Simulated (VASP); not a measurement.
Elastic constants (GPa) of a crystal from PBEsol GGA, VASP's PBE PAW potentials (set 64) (VASP):

|  | xx | yy | zz | yz | xz | xy |
|---|---|---|---|---|---|---|
| xx | 128.6 | 30.4 | 30.1 | -20.9 | 0.0 | 0.0 |
| yy | 30.4 | 128.6 | 30.1 | 20.9 | 0.0 | 0.0 |
| zz | 30.1 | 30.1 | 78.1 | 0.0 | 0.0 | 0.0 |
| yz | -20.9 | 20.9 | 0.0 | 52.9 | 0.0 | 0.0 |
| xz | 0.0 | 0.0 | 0.0 | 0.0 | 52.9 | -20.9 |
| xy | 0.0 | 0.0 | 0.0 | 0.0 | -20.9 | 49.1 |

Finite-difference elastic constants of metals are sensitive to mesh and smearing; shear constants can be off by tens of GPa.

Problem. Work out the Voigt, Reuss and Hill moduli, Young's modulus and Poisson's ratio.

Solution. All eigenvalues are positive (smallest 30.0 GPa), so the crystal is stable. K_V = (C11+C22+C33+2(C12+C13+C23))/9 = (335.3 + 2×90.6)/9 = 57.4 GPa; G_V = (335.3 − 90.6 + 3×154.9)/15 = 47.3 GPa. From the compliances, K_R = 54.4 GPa and G_R = 39.4 GPa. Hill: K = 55.9 GPa, G = 43.3 GPa, E = 9KG/(3K+G) = 103.3 GPa, ν = (3K−2G)/(2(3K+G)) = 0.192. K/G = 1.29, below Pugh's 1.75; universal anisotropy A^U = 1.05.

Problem. With a density of 4.32 g/cm³, what are the mean sound speeds?

Solution. v_l = √((K+4G/3)/ρ) = 5.13 km/s and v_t = √(G/ρ) = 3.17 km/s. The crystal is BaSi2 (space group P-3m1), trigonal.

The structure comes from a computed database's BaSi2 entry (P-3m1); how it stands against other phases isn't given here. It was relaxed first.
